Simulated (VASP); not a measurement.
**TcS2: single point with LDA+U**

TcS2:

```
CELL_PARAMETERS angstrom
1.83292 1.05823 5.54160
-1.83292 1.05823 5.54160
0.00000 -2.11647 5.54160
ATOMIC_POSITIONS crystal
Tc 0.00000 0.00000 0.00000
S 0.25200 0.25200 0.25200
S 0.74800 0.74800 0.74800
```

The cell was built by a generator and needn't be a form met in nature.

```json
{"Program": "VASP 6.6.1", "Task": "single point", "Functional": "LDA", "Potentials or basis": "VASP PAW LDA potentials, release 64 (Tc_pv, S)", "Cutoff": "520 eV", "k mesh": "6 × 6 × 6", "Occupations": "gaussian, width 0.05 eV", "Spin": "collinear spin, ferromagnetic start", "Starting moments": "[0.5, 0.0, 0.0] μB", "Hubbard terms": "Tc d U = 7 eV", "Further INCAR settings": "ALGO = Normal; EDIFF = 1e-06; NBANDS = 24"}
```

```json
{
  "Pressure": "-6.7 GPa",
  "Largest force": "0.595 eV/Å",
  "Band gap on the k mesh": "0.77 eV, indirect (least direct gap 1.25 eV)",
  "Net moment": "3.00 μB per cell",
  "Site moments": "Tc +3.25; S -0.12 μB",
  "Valence electrons inside the program's atomic spheres": "Tc 11.53; S 3.67"
}
```

Forces in eV/Å, atoms in the order of the input:
```
Tc   0.000  0.000  0.000
S    0.000  0.000  0.595
S    0.000  0.000 -0.595
```

Stress tensor (GPa, compression positive):
```
-8.09  0.00  0.00
 0.00 -8.09  0.00
 0.00  0.00 -3.86
```

Levels at points of the mesh, in eV from the valence-band top:
Spin up:
```tsv
k point	band 10	band 11	band 12	band 13	band 14	band 15	band 16	band 17	band 18	band 19
(0.00, 0.00, 0.00)	-4.71	-2.73	-0.60	-0.60	0.00	1.99	1.99	4.76	5.01	8.01
(0.50, 0.00, 0.00)	-3.81	-3.75	-2.65	-2.18	-1.90	1.41	1.61	5.92	6.34	8.27
(0.50, 0.50, 0.00)	-4.26	-3.53	-3.02	-2.23	-1.47	2.18	2.29	4.62	5.35	7.60
(0.50, 0.50, 0.50)	-4.67	-2.21	-1.63	-0.83	-0.83	2.18	2.18	5.42	6.52	8.61
```
Spin down:
| k point | band 9 | band 10 | band 11 | band 12 | band 13 | band 14 |
| --- | --- | --- | --- | --- | --- | --- |
| (0.00, 0.00, 0.00) | -0.64 | -0.64 | -0.08 | 1.51 | 1.51 | 2.61 |
| (0.50, 0.00, 0.00) | -3.22 | -2.16 | -1.86 | 1.46 | 2.42 | 2.76 |
| (0.50, 0.50, 0.00) | -2.20 | -2.08 | -1.47 | 0.87 | 2.57 | 2.87 |
| (0.50, 0.50, 0.50) | -2.28 | -0.87 | -0.87 | 1.48 | 1.48 | 2.32 |

Eigenvalues of the final occupation matrices:
```tsv
site	spin	trace	eigenvalues
site 1 d	1	3.99	0.61 0.61 0.93 0.93 0.93
site 1 d	2	0.81	0.06 0.06 0.06 0.32 0.32
```

Run time: 5.6 min on 1 thread of Intel(R) Xeon(R) Platinum 8375C CPU @ 2.90GHz (Ice Lake) (shared host), peak memory 0.29 GiB.

A k mesh can miss the band edges. The state reached can hang on the start; a lower one may exist.
